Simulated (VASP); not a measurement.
# From VASP inputs to the unnamed code: BeGeP2 (strained II-IV-V2 ordering on wurtzite lattice)

INCAR

```
LELF = .TRUE.
ISIF = 2
LREAL = .FALSE.
PREC = Accurate
SIGMA = 0.02
LCHARG = .TRUE.
NELM = 120
LWAVE = .FALSE.
ISMEAR = -1
GGA = PE
ENCUT = 520
LASPH = .TRUE.
NBANDS = 21
NSW = 0
IBRION = -1
EDIFF = 1E-7
```

KPOINTS

```
KPOINTS created by Atomic Simulation Environment
0
Gamma
12 12 4
0 0 0
```

KPOINTS_OPT

```
special points
7
Reciprocal
0.0000000000 0.0000000000 0.0000000000 1
0.5000000000 0.0000000000 0.0000000000 1
0.3333333333 0.3333333333 0.0000000000 1
0.0000000000 0.0000000000 0.5000000000 1
0.5000000000 0.0000000000 0.5000000000 1
0.3333333333 0.3333333333 0.5000000000 1
0.0000000000 0.4166666667 0.2500000000 1
```

POSCAR

```
Be Ge P
 1.0000000000000000
     3.5227381099771486    0.0000000000000000    0.0000000000000000
    -1.7613690549885743    3.0507806941197901    0.0000000000000000
     0.0000000000000000    0.0000000000000000    6.1129120359000000
 Be  Ge  P
   1   1   2
Cartesian
 -0.0000000000000003  2.0338537960798595 -0.1226742238076084
  1.7613690549885743  1.0169268980399297  3.2177787850735626
 -0.0000000000000003  2.0338537960798595  2.1222184889141622
  1.7613690549885743  1.0169268980399297  5.4802730132561761
```

VASP ran with the recommended PBE PAW datasets (26 valence electrons in the cell).

Question: Translate these files to an unnamed-code input.

Answer: 

```yaml
crystal:
  lattice:
    - [3.52273811, 0.0, 0.0]
    - [-1.761369055, 3.0507806941, 0.0]
    - [0.0, 0.0, 6.1129120359]
  atoms:
    - { symbol: Be, position: [0.3333333333, 0.6666666667, -0.0200680499] }
    - { symbol: Ge, position: [0.6666666667, 0.3333333333, 0.5263904938] }
    - { symbol: P, position: [0.3333333333, 0.6666666667, 0.3471698065] }
    - { symbol: P, position: [0.6666666667, 0.3333333333, 0.8965077497] }
kpoints:
  mp_grid: { grid: [12, 12, 4] }
  band_path:
    path:
      - [0.0, 0.0, 0.0]
      - [0.5, 0.0, 0.0]
      - [0.3333333333, 0.3333333333, 0.0]
      - [0.0, 0.0, 0.5]
      - [0.5, 0.0, 0.5]
      - [0.3333333333, 0.3333333333, 0.5]
      - [0.0, 0.4166666667, 0.25]
    npoints: 1
hamiltonian:
  xc: pbe
scf:
  occupations: { method: fermi_dirac, width: 0.02 }
  n_extra_bands: 5
output:
  forces: true
  stress: true
  eigenvalues: true
```

Other inputs would serve too.

```tsv
	VASP	unnamed code
gap between bands v and c	0.05 eV	0.04 eV
least direct gap	0.83 eV	0.82 eV
pressure	8.0 GPa	8.1 GPa
largest force	0.35 eV/Å	0.38 eV/Å
```

Datasets and cutoffs are each program's own. VASP's cell holds 26 valence electrons and the unnamed code's 26. The unnamed code's stress includes a Pulay correction; VASP's doesn't.

Cost: the PBE single point behind this (4 atoms in its input) needed 43 s on one MPI rank of Intel Xeon 6975P-C. Command: `mpirun -np 1 vasp_std`. The host was shared, so the time is rough.
